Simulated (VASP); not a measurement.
Here is a VASP 6.6.1 calculation.

The input INCAR:

```
SYSTEM = PdS2
PREC     = Accurate       ! precision mode
ENCUT    = 520            ! plane-wave cutoff, eV
EDIFF    = 1E-7           ! SCF threshold, eV
ISMEAR   = 0              ! smearing method
SIGMA    = 0.02           ! smearing width, eV
LREAL    = .FALSE.        ! projectors in reciprocal space
LASPH    = .TRUE.         ! aspherical terms in the spheres
NELM     = 80             ! most SCF steps
ALGO     = Normal         ! electronic algorithm
ISIF     = 2              ! what is computed and relaxed
LWAVE    = .FALSE.        ! write WAVECAR
LCHARG   = .FALSE.        ! write CHGCAR
LDIPOL   = .TRUE.       
IDIPOL   = 3            
DIPOL    = 0.5 0.5 0.500
GGA      = PE             ! functional
IVDW     = 12             ! dispersion correction
NBANDS   = 18             ! bands
```

Contents of KPOINTS:

```
Automatic mesh
0
G
  9 9 1
  0 0 0
```

The input POSCAR:

```
PdS2
1.0
    3.5116056097      0.0000000000      0.0000000000
   -1.7558028048      3.0411396660      0.0000000000
    0.0000000000      0.0000000000     32.0000000000
Pd S
1 2
Direct
    0.0000000000      0.0000000000      0.5000000000
    0.3333333333      0.6666666667      0.5393065455
    0.6666666667      0.3333333333      0.4606934545
```

Potentials or basis: VASP PAW PBE potentials, release 64 (Pd, S).

The run is started by

```sh
$ cat potpaw_PBE.64/Pd/POTCAR potpaw_PBE.64/S/POTCAR > POTCAR
$ mpirun -np 1 vasp_std > vasp.out
```

Task: Estimate the dispersion energy per atom.

Result: -0.263 eV.

Task: Estimate the largest force.

Result: 0.028 eV/Å.

Task: Predict the band gap on the k mesh.

Result: 1.21 eV, indirect (least direct gap 1.45 eV).

Forces on the atoms (eV/Å):
```
Pd   0.000  0.000  0.000
S    0.000  0.000 -0.028
S    0.000  0.000  0.028
```

PBE gaps usually lie below the measured ones, often by a third to a half.

The PBE+D3(BJ) single point behind this (3 atoms in its input) needed 2.3 min of wall time on one MPI rank of Intel Xeon Platinum 8488C (Sapphire Rapids). The host was shared, so the time is rough.
